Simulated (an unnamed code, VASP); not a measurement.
# GeF2: VASP beside the unnamed code, part 2 of 3

One calculation is typed for both programs; each brings its own data sets. How far apart do they land? The cell is taken from a series of runs on this material, whose earlier steps may have relaxed, scaled, displaced or heated it; both programs get it as it stands.

VASP 6.6.1 and the unnamed code.

So far: Starting point; VASP: zone-centre phonons, PBE, pair 1.

### 3. The unnamed code: zone-centre phonons, PBE, pair 1

Level of this step: the unnamed code beside VASP: Kohn-Sham DFT, plane waves, PBE (unnamed code).

The unnamed code runs on its PAW soft_1 files.

The same cell, functional and mesh now go to the unnamed code, which takes its cutoff from its data sets.

input.yaml reads:

```yaml
crystal:
  lattice:
    - [3.6650449272, 0.0, 0.0]
    - [-1.8325224636, 3.1117862873, 0.0]
    - [0.0, 0.0, 27.6]
  atoms:
    - { symbol: Ge, position: [0.0, 0.0, 0.3623188406] }
    - { symbol: F, position: [0.333629714, 0.667259428, 0.3967914917] }
    - { symbol: F, position: [0.666370286, 0.332740572, 0.3278461895] }
  periodic: [true, true, false]
kpoints:
  mp_grid: { grid: [9, 9, 1] }
hamiltonian:
  xc: pbe
  pseudopotentials: { kind: paw, paw: { folder: soft_1 } }
scf:
  occupations: { method: fixed }
output:
  eigenvalues: true
phonons:
  method: dfpt
```

Launch:

```
> dft run input.yaml --threads 4 --pin off --max-ram 16384MiB --backend cpu --events-out ev --progress --plain --runs-dir out
```

Numbers of over 12 decimals in the logs are rounded to 6 here.

The program printed:

```text
Warning: crystal.symmetry: narrowed to the stabiliser of the run's FFT grids — unitary ops 4 → 2. A phonons.method: dfpt run fills in the rows of the dynamical matrix that it does not solve by its symmetry operations, which is exact only for operations that map its FFT grids onto themselves: filled in by any other, the frequencies could depend on the order in which like atoms are typed, or, by more than the grids' own error, on where the crystal sits among the grids' points. Excluded: 2 operations. The run can therefore solve more perturbations, solve them on more k-points, or both, and cost more. [rest of the remark cut]
Engine: dft, aarch64-unknown-linux-gnu
Pseudopotentials: kind: paw
Pseudopotential: Ge, paw, valence charge 14, recommended cutoff 420 eV (normal), soft_1/Ge.paw
Pseudopotential: F, paw, valence charge 7, recommended cutoff 420 eV (normal), soft_1/F.paw
Functional definition: PBE
  parameter kappa = 0.804
  parameter beta = 0.066725
  exchange = pbe_x(kappa = kappa, mu = beta*pi^2/3)
  correlation = pbe_c(beta = beta)
Crystal: 3 atoms, lattice volume = 314.773 Å³
Basis set: ecut = 420 eV, 6069 PW (Γ), exchange–correlation on 50×50×384 points (8 copies of the dense FFT grid, shifted against one another)
Bands: 18, of which v1, the nominal top of the filled ones, is band 14 counted from 1 (13 counted from 0)
Symmetry: 4 space group operations
k-points: 25 of 81 (irreducible under 2 space group operations, time reversal used)
Non-local potential: Ge, projectors of the file, l = 0: 2, l = 1: 2, l = 2: 3, l = 3: 1
Non-local potential: F, projectors of the file, l = 0: 2, l = 1: 2, l = 2: 1
PAW form: soft (Blöchl's): semilocal exchange-correlation on the pseudo side does not see the compensation charge
PAW one-centre angular grid: Ge, 590 points (default); XC on 64 Gauss nodes
PAW one-centre angular grid: F, 110 points (default); XC on 64 Gauss nodes
Initial density: superposition of atomic densities (neutral atoms: chi_scale 0, normalization atom)
Initial wavefunctions: pseudopotential atomic-orbital guess
Functional: x = pbe(κ = 0.804, μ = 0.219515), c = pbe(β = 0.066725)
SCF iter   1: F=—  HF=-5913.523046 eV  |F-HF|=—  |Δ(HF+E_count)|=         —  Δρ=4.38e-2  dr2=6.09e0  ethr=3.10e-3  ⟨swp⟩=4.9  Hψ=1938  notcnv=0  defer=48
preconditioner: auto → none  [insulator: Δε(μ)=3.879 eV  Ē_g=20.083 eV  n_scr=16 (ndim 8)  ℏωp=11.1 eV  f_vac=0.818  ε∞_Penn≈1.3]
SCF iter   2: F=—  HF=-5912.343043 eV  |F-HF|=—  |Δ(HF+E_count)|=    1.18e0  Δρ=3.85e-2  dr2=2.43e0  ethr=3.10e-3  ⟨swp⟩=4.0  Hψ=1203  notcnv=0  defer=48
SCF iter   3: F=—  HF=-5911.741830 eV  |F-HF|=—  |Δ(HF+E_count)|=   6.01e-1  Δρ=5.72e-3  dr2=1.03e-1  ethr=3.10e-3  ⟨swp⟩=2.8  Hψ=1006  notcnv=0  defer=44
SCF iter   4: F=—  HF=-5911.728389 eV  |F-HF|=—  |Δ(HF+E_count)|=   1.34e-2  Δρ=3.39e-3  dr2=3.06e-2  ethr=3.66e-4  ⟨swp⟩=4.4  Hψ=1125  notcnv=0  defer=49
SCF iter   5: F=—  HF=-5911.720583 eV  |F-HF|=—  |Δ(HF+E_count)|=   7.81e-3  Δρ=9.00e-4  dr2=1.98e-3  ethr=1.09e-4  ⟨swp⟩=2.2  Hψ=653  notcnv=0  defer=49
SCF iter   6: F=—  HF=-5911.720204 eV  |F-HF|=—  |Δ(HF+E_count)|=   3.79e-4  Δρ=2.76e-4  dr2=2.09e-4  ethr=7.06e-6  ⟨swp⟩=3.0  Hψ=809  notcnv=0  defer=50
SCF iter   7: F=—  HF=-5911.720157 eV  |F-HF|=—  |Δ(HF+E_count)|=   4.74e-5  Δρ=6.79e-5  dr2=1.38e-5  ethr=7.45e-7  ⟨swp⟩=2.8  Hψ=688  notcnv=0  defer=48
SCF iter   8: F=—  HF=-5911.720157 eV  |F-HF|=—  |Δ(HF+E_count)|=   1.04e-7  Δρ=8.42e-6  dr2=2.00e-7  ethr=4.92e-8  ⟨swp⟩=2.2  Hψ=694  notcnv=0  defer=47
SCF iter   9: F=—  HF=-5911.720207 eV  |F-HF|=—  |Δ(HF+E_count)|=   5.05e-5  Δρ=2.08e-6  dr2=7.59e-9  ethr=7.14e-10  ⟨swp⟩=3.2  Hψ=915  notcnv=0  defer=43
SCF iter  10: F=-5911.720207 eV  HF=-5911.720207 eV  |F-HF|=2.57e-10  |Δ(HF+E_count)|=   1.30e-9  Δρ=1.21e-7  dr2=3.17e-11  ethr=1.00e-12  ⟨swp⟩=15.1  Hψ=4473  notcnv=0
SCF 1 converged in 10 iterations: F = -5911.720207 eV  dr2 = 3.17e-11
  greatest PAW one-centre occupation: 0.999 electrons in one spin orbital (limit 2), on the Ge atom at site 0 (counted from 0), in its partial waves of l = 2
DFPT response loops at Γ: preconditioner auto → none (the input reference at scf.mixing.eps_inf says where Resta's filter doesn't serve); β = 0.50; Broyden in place of MSR1
SCF converged after 10 iterations
Free energy (F): -5911.720207 eV
Harris-Foulkes:  -5911.720207 eV  (|F-HF|=2.57e-10)
Internal energy: -5911.720207 eV  (E = F + TS)
E sigma→0 (E₀):  -5911.720207 eV
Fermi energy:    -6.870798 eV
--- Per-component energies (eV) ---
  E_band       = -565.664499
  E_kinetic    = 482.388494
  E_local      = -40503.392966  (includes V_loc(G=0)·N_el)
  E_nonlocal   = 382.748290
  E_hartree    = 19875.038521
  E_xc         = -225.560056
  E_vxc        = -261.657084  (∫ρ·V_xc dr)
  E_paw        = -2411.031845  (= ΣΔE_a)
  E_vpaw       = -415.829555  (= ΣTr[D̂ρ^β])
  E_aug_tail   = 0.001414  (compensation charges beyond the density's cutoff)
  E_ewald      = 16488.087941
  E_smearing   = -0.000000  (= −TS)
  E_closure    = -0.000000  (closes the sum)
  Σ components = -5911.720207   (vs F -5911.720207, Δ=0.00e0)
--- Band table (eV; the first three rows and the last of 25) ---
  k-point 0: bands = [... 10 lower, -10.1211, -10.1134, -9.4883, -8.8152, -4.1473, -0.5896, -0.4343, -0.3945]
  k-point 1: bands = [... 10 lower, -10.0424, -9.9697, -9.4191, -8.5323, -3.9460, -0.9235 (-0.9235°), -0.4884, -0.0702]
  k-point 2: bands = [... 10 lower, -9.9967, -9.8533, -9.3641, -7.9703, -3.4797, -1.4659, -0.2430, 0.4674]
  k-point 24: bands = [... 10 lower, -10.1978, -9.6478, -9.3584, -7.2091, -2.5011, -1.7798, -0.1800, 1.7187]
  ° read free of the cell's end (the report's vacuum.weakly_bound_levels)
--- Phonons (Γ-DFPT): 9 representative perturbations + reference, on 25 of 81 k-points (Σ response iterations 37) ---
  ASR residual: 1.010e-4 → 0.000e0 eV/Å²; symmetrization residual: 6.427e-6 eV/Å²
  The last average, over the group as it would stand without the narrowing to the FFT grids, took up to 6.340e-6 eV/Å² of the zone centre's force constants
  ASR residual per site (eV/Å²): 1.68e-5 9.37e-5 1.01e-4
  Γ frequencies (cm⁻¹): -173.63 -171.34 0.00 0.00 0.00 209.28 217.32 250.42 274.51
  non-analytic LO–TO correction: not included (Born effective charges unavailable; polar crystals: no LO–TO splitting at Γ)
```

Run time: 39 s. Hardware: 4 threads of Arm Neoverse V1, shared host; peak memory 0.95 GiB.

Reading the cycles: dr2 is the Hartree energy of the density residual (eV), the measure of convergence; HF is the Harris–Foulkes estimate of the energy, which meets the free energy F at convergence.

### 4. Side by side

Known differences besides the potentials themselves: fixed occupations in the unnamed code, narrow Gaussian smearing in VASP; the unnamed code cuts the interaction across the vacuum, VASP repeats the sheet without a dipole correction; the cutoff is 420 eV in the unnamed code and 600 eV in VASP. Total energies have different zeros and are not compared.

Both answers:

```csv
quantity,unnamed code,VASP,difference
"optical mode 1 (imaginary, printed as negative) (cm⁻¹)",-173.6,-169.6,-4.1
"optical mode 2 (imaginary, printed as negative) (cm⁻¹)",-171.3,-166.3,-5.1
optical mode 3 (cm⁻¹),209.3,209.9,-0.31 %
optical mode 4 (cm⁻¹),217.3,216.7,+0.30 %
optical mode 5 (cm⁻¹),250.4,250.1,+0.14 %
optical mode 6 (cm⁻¹),274.5,270.3,+1.56 %
```

Modes are paired by rising frequency, not by their patterns, so a pair may set unlike modes beside each other; they are those without the splitting of longitudinal modes. Where the cell holds vacuum, a pressure given here is an average over it and none of the material.

### 5. The unnamed code: zone-centre phonons, PBE, pair 2

Second derivatives magnify differences that forces hide, and they need a tight electronic threshold.

The cell is taken from a series of runs on this material, whose earlier steps may have relaxed, scaled, displaced or heated it; both programs get it as it stands.

input.yaml, the sections that differ from step 3:

```yaml
crystal:
  lattice:
    - [3.5931813012, 0.0, 0.0]
    - [-1.7965906506, 3.174022013, 0.0]
    - [0.0, 0.0, 27.6]
  atoms:
    - { symbol: Ge, position: [0.0, 0.0, 0.3623188406] }
    - { symbol: F, position: [0.3331439619, 0.6662879238, 0.3967913729] }
    - { symbol: F, position: [0.6668560381, 0.3337120762, 0.3278463083] }
  periodic: [true, true, false]
# kpoints, hamiltonian, scf, output, phonons: as in step 3
```

The program printed:

```text
[...]
Crystal: 3 atoms, lattice volume = 314.773 Å³
Basis set: ecut = 420 eV, 6057 PW (Γ), exchange–correlation on 50×50×384 points (8 copies of the dense FFT grid, shifted against one another)
Bands: 18, of which v1, the nominal top of the filled ones, is band 14 counted from 1 (13 counted from 0)
Symmetry: 4 space group operations
[...]
k-point 24: bands = [... 10 lower, -10.1653, -9.6335, -9.3876, -7.2331, -2.5430, -1.8011, -0.1271, 1.8034]
  ° read free of the cell's end (the report's vacuum.weakly_bound_levels)
[...]
ASR residual: 2.903e-4 → 0.000e0 eV/Å²; symmetrization residual: 3.556e-6 eV/Å²
[...]
ASR residual per site (eV/Å²): 1.01e-4 2.89e-4 2.90e-4
  Γ frequencies (cm⁻¹): -173.35 -171.61 0.00 0.00 0.00 209.45 217.20 250.40 274.51
[...]
[key lines of the parts left out:]
SCF converged after 10 iterations
Free energy (F): -5911.720201 eV
Fermi energy:    -6.870687 eV
```

It took 40 s on 4 threads of Arm Neoverse V1, shared host; peak memory 0.94 GiB.

### 6. VASP: zone-centre phonons, PBE, pair 2

The same cell, functional and mesh now go to VASP, with its own data sets.

INCAR reads:

```
SYSTEM = GeF2
PREC = Accurate
ENCUT = 600
EDIFF = 1E-08
NELM = 120
ISMEAR = 0
SIGMA = 0.01
LREAL = .FALSE.
ALGO = Normal
GGA = PE
NBANDS = 20
LORBIT = 11
LWAVE = .FALSE.
LCHARG = .FALSE.
ISIF = 2
IBRION = 8
LASPH = .TRUE.
GGA_COMPAT = .FALSE.
EFERMI = MIDGAP
NELMDL = -8
KPAR = 2
```

POSCAR reads:

```
GeF2
1.0
    3.5931813012      0.0000000000      0.0000000000
   -1.7965906506      3.1740220130      0.0000000000
    0.0000000000      0.0000000000     27.6000000000
Ge F
1 2
Direct
    0.0000000000      0.0000000000      0.3623188406
    0.3331439619      0.6662879238      0.3967913729
    0.6668560381      0.3337120762      0.3278463083
```

KPOINTS reads:

```
Automatic mesh
0
Gamma
9 9 1
0 0 0
```

The projector-augmented-wave data sets are Ge_d and F (PBE family, release 64).

Launch:

```
> mpirun -np 2 vasp_std
```

The program printed:

```text
[... set-up lines as in an earlier step ...]
 entering main loop
       N       E                     dE             d eps       ncg     rms          rms(c)
DAV:   1     0.287437286299E+03    0.28744E+03   -0.12873E+04  1080   0.142E+03
DAV:   2     0.342889614808E+02   -0.25315E+03   -0.24450E+03  1416   0.311E+02
DAV:   3    -0.141711715428E+02   -0.48460E+02   -0.47578E+02  1336   0.157E+02
DAV:   4    -0.155248613537E+02   -0.13537E+01   -0.13499E+01  1316   0.339E+01
[...]
DAV:  25    -0.137240458086E+02   -0.10071E-06   -0.62463E-10  1036   0.280E-04    0.874E-06
DAV:  26    -0.137240458430E+02   -0.34427E-07   -0.16698E-10  1004   0.105E-04    0.499E-06
DAV:  27    -0.137240458510E+02   -0.79212E-08    0.14929E-10   876   0.433E-05
   1 F= -.13724046E+02 E0= -.13724046E+02  d E =0.000000E+00
 Linear response reoptimize wavefunctions to high precision
DAV:   1    -0.137240458547E+02   -0.37335E-08    0.16499E-10   908   0.416E-05
DAV:   2    -0.137240458547E+02   -0.38199E-10    0.17694E-10   708   0.163E-05
 Linear response DOF=           6
 Linear response progress:
[...]
RMM:  13    -0.532829239501E+00    0.53274E-07   -0.11605E-08  2016   0.835E-05    0.512E-06
RMM:  14    -0.532829279605E+00   -0.40104E-07   -0.13649E-08  2032   0.501E-05    0.163E-06
RMM:  15    -0.532829283823E+00   -0.42180E-08   -0.62274E-09  2054   0.236E-05    0.128E-06
 first order change of Fermi-energy   0.69440E-01
 force on displaced ion       2 direction 2 :   0.000  -0.907   0.091
 Linear response progress:
  Degree of freedom:   6/  6
       N       E                     dE             d eps       ncg     rms          rms(c)
RMM:   1    -0.565959309589E+00   -0.56596E+00    0.58562E-01  2090   0.429E+00
RMM:   2    -0.560075697086E+00    0.58836E-02   -0.10754E-02  1879   0.721E-01    0.799E-02
RMM:   3    -0.561049635182E+00   -0.97394E-03   -0.51343E-04  1820   0.144E-01    0.489E-02
RMM:   4    -0.561738063228E+00   -0.68843E-03   -0.17536E-04  1933   0.848E-02    0.193E-02
[...]
RMM:  16    -0.561966013699E+00   -0.11210E-06    0.25077E-08  1974   0.969E-05    0.910E-06
RMM:  17    -0.561965964967E+00    0.48732E-07   -0.27114E-08  2123   0.963E-05    0.322E-06
RMM:  18    -0.561965964573E+00    0.39404E-09   -0.42020E-08  1987   0.580E-05    0.281E-06
 first order change of Fermi-energy  -0.19968E+01
 force on displaced ion       2 direction 3 :   0.000   0.100  -3.859
 Linear response finished
```

Parts of OUTCAR (step 6):

```text
  Total       -0.2443509     -0.5496025     -0.0907688      0.0000000     -0.0032253      0.0000000
  in kB       -1.2437309     -2.7974420     -0.4620076      0.0000000     -0.0164164      0.0000000
  external PRESSURE =      -1.5010602 kB  Pullay stress =       0.0000000 kB

 POSITION                                       TOTAL-FORCE (eV/Angst)
 -----------------------------------------------------------------------------------
      0.00000      0.00000     10.00000         0.000000      0.000000      0.000000
      0.00000      2.11481     10.95144         0.000000     -0.001805      0.006424
      1.79659      1.05921      9.04856        -0.000000      0.001805     -0.006424
 -----------------------------------------------------------------------------------
    total drift:                                0.000000      0.000005      0.000354

[... 1 part as in an earlier step ...]

[... 1 further part left out ...]
```

### 7. Comparison

The two programs side by side:

```csv
quantity,unnamed code,VASP,difference
"optical mode 1 (imaginary, printed as negative) (cm⁻¹)",-173.3,-169.0,-4.4
"optical mode 2 (imaginary, printed as negative) (cm⁻¹)",-171.6,-166.6,-5.0
optical mode 3 (cm⁻¹),209.4,211.0,-0.72 %
optical mode 4 (cm⁻¹),217.2,216.5,+0.33 %
optical mode 5 (cm⁻¹),250.4,250.2,+0.06 %
optical mode 6 (cm⁻¹),274.5,270.3,+1.54 %
```

Modes are paired by rising frequency, not by their patterns, so a pair may set unlike modes beside each other; they are those without the splitting of longitudinal modes. Where the cell holds vacuum, a pressure given here is an average over it and none of the material.

[end of part 2 of 3]

[Lines on the potential files, build, host, timing and source positions are cut from VASP's logs without a mark.]

[Logs are printed without paths, hosts, clocks, repeated set-up lines and the standing remarks that a program may print on its own settings, such as how far it seeks lower states.]

[Hosts, paths, dates, database ids (printed as entryN), source tags and the programs' standing remarks are cut or masked in the printed files.]

[VASP runs that did not converge can be left out without a line of their own.]
